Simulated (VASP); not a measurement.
VASP ran on this input.

**INCAR**
```
SYSTEM = EuO
PREC = Accurate
ENCUT = 520
EDIFF = 1E-6
NELM = 100
ALGO = Normal
LREAL = .FALSE.
LASPH = .TRUE.
ISMEAR = 0
SIGMA = 0.05
GGA = PE
LMAXMIX = 6
LWAVE = .FALSE.
LCHARG = .FALSE.
ISIF = 2
```

**KPOINTS**
```
Automatic mesh
0
Gamma
7 7 7
0 0 0
```

### POSCAR
```
EuO
1
    0.0000000000     2.5700000000     2.5700000000
    2.5700000000     0.0000000000     2.5700000000
    2.5700000000     2.5700000000     0.0000000000
Eu O
1 1
Cartesian
  0.0000000000   0.0000000000   0.0000000000
  0.5000000000   0.5000000000   0.5000000000
```

POTCAR, in this order: Eu_2 O (PBE.64 set). Program: vasp_std.

Question: Does this input run properly? What does VASP do?

Answer: There is a fault: fractional coordinates stand under the word Cartesian. The run ends without an error. Against the sound run, the energy per atom (σ→0) rises by 65.716 eV/atom; the pressure increases by 705.47 GPa; the band gap falls by 2.77 eV.

File standard output:
```
 POSCAR found type information on POSCAR EuO
 POSCAR found :  2 types and       2 ions
 Reading from existing POTCAR
 Reading from existing POTCAR
 LDA part: xc-table for (Slater+PW92), standard interpolation

 -----------------------------------------------------------------------------
|                                                                             |
|           W    W    AA    RRRRR   N    N  II  N    N   GGGG   !!!           |
|           W    W   A  A   R    R  NN   N  II  NN   N  G    G  !!!           |
|           W    W  A    A  R    R  N N  N  II  N N  N  G       !!!           |
|           W WW W  AAAAAA  RRRRR   N  N N  II  N  N N  G  GGG   !            |
|           WW  WW  A    A  R   R   N   NN  II  N   NN  G    G                |
|           W    W  A    A  R    R  N    N  II  N    N   GGGG   !!!           |
|                                                                             |
|     The distance between some ions is very small. Please check the          |
|     nearest-neighbor list in the OUTCAR file.                               |
|     I HOPE YOU KNOW WHAT YOU ARE DOING!                                     |
|                                                                             |
 -----------------------------------------------------------------------------

 POSCAR, INCAR and KPOINTS ok, starting setup
 WAVECAR not read
 entering main loop
       N       E                     dE             d eps       ncg     rms          rms(c)
DAV:   1     0.252120661181E+03    0.25212E+03   -0.65773E+03   968   0.127E+03
DAV:   2     0.137934719852E+03   -0.11419E+03   -0.10666E+03  1248   0.354E+02
DAV:   3     0.120234235215E+03   -0.17700E+02   -0.17235E+02  1545   0.136E+02
DAV:   4     0.119869355634E+03   -0.36488E+00   -0.36448E+00  1371   0.192E+01
DAV:   5     0.119864550788E+03   -0.48048E-02   -0.48034E-02  1284   0.205E+00    0.157E+02
DAV:   6     0.119465537047E+03   -0.39901E+00   -0.43989E+00  1581   0.325E+01    0.844E+01
DAV:   7     0.118368862700E+03   -0.10967E+01   -0.16763E+00  1474   0.313E+01    0.120E+01
DAV:   8     0.118301877865E+03   -0.66985E-01   -0.16934E-01  1486   0.815E+00    0.193E+00
DAV:   9     0.118299732217E+03   -0.21456E-02   -0.25264E-02  1471   0.180E+00    0.540E-01
DAV:  10     0.118299674693E+03   -0.57524E-04   -0.97048E-04  1480   0.378E-01    0.201E-01
DAV:  11     0.118299632296E+03   -0.42397E-04   -0.20795E-04  1411   0.348E-01    0.592E-02
DAV:  12     0.118299637477E+03    0.51818E-05   -0.40372E-05  1431   0.106E-01    0.802E-03
DAV:  13     0.118299636949E+03   -0.52860E-06   -0.18780E-06   910   0.194E-02
   1 F= 0.11829964E+03 E0= 0.11829964E+03  d E =-.131258E-04
```

**OUTCAR**
```
------------------------ aborting loop because EDIFF is reached ----------------------------------------
  FORCE on cell =-STRESS in cart. coord.  units (eV):
  Direction    XX          YY          ZZ          XY          YZ          ZX
  --------------------------------------------------------------------------------------
  Total      147.6689928    147.6689928    147.6689928    148.2689219    148.2689219    148.2689219
  in kB     6969.0010417   6969.0010417   6969.0010417   6997.3137337   6997.3137337   6997.3137337
  external PRESSURE =    6969.0010417 kB  Pullay stress =       0.0000000 kB
  volume of cell :       33.95
      direct lattice vectors                 reciprocal lattice vectors
     0.000000000  2.570000000  2.570000000    -0.194552529  0.194552529  0.194552529
     2.570000000  0.000000000  2.570000000     0.194552529 -0.194552529  0.194552529
     2.570000000  2.570000000  0.000000000     0.194552529  0.194552529 -0.194552529
  FREE ENERGIE OF THE ION-ELECTRON SYSTEM (eV)
  ---------------------------------------------------
  free  energy   TOTEN  =       118.2996369488 eV

  energy  without entropy=      118.2996500746  energy(sigma->0) =      118.29964351
```
(Selected blocks of OUTCAR.)

To mend it, correct POSCAR.
**POSCAR**
```
EuO
1
    0.0000000000     2.5700000000     2.5700000000
    2.5700000000     0.0000000000     2.5700000000
    2.5700000000     2.5700000000     0.0000000000
Eu O
1 1
Direct
  0.0000000000   0.0000000000   0.0000000000
  0.5000000000   0.5000000000   0.5000000000
```
The mended run (PBE GGA, plane waves, VASP's PBE PAW potentials (set 64)) converges, and its OSZICAR ends with
```
   1 F= -.13132666E+02 E0= -.13132666E+02  d E =-.167620E-11
```

The compound is EuO in the rock salt structure. The cell was not relaxed at this level, atoms are displaced from their ideal sites. The 4f electrons are frozen in the core of the lanthanide potential, so 4f levels, which can set the real gap, and their magnetism are missing.
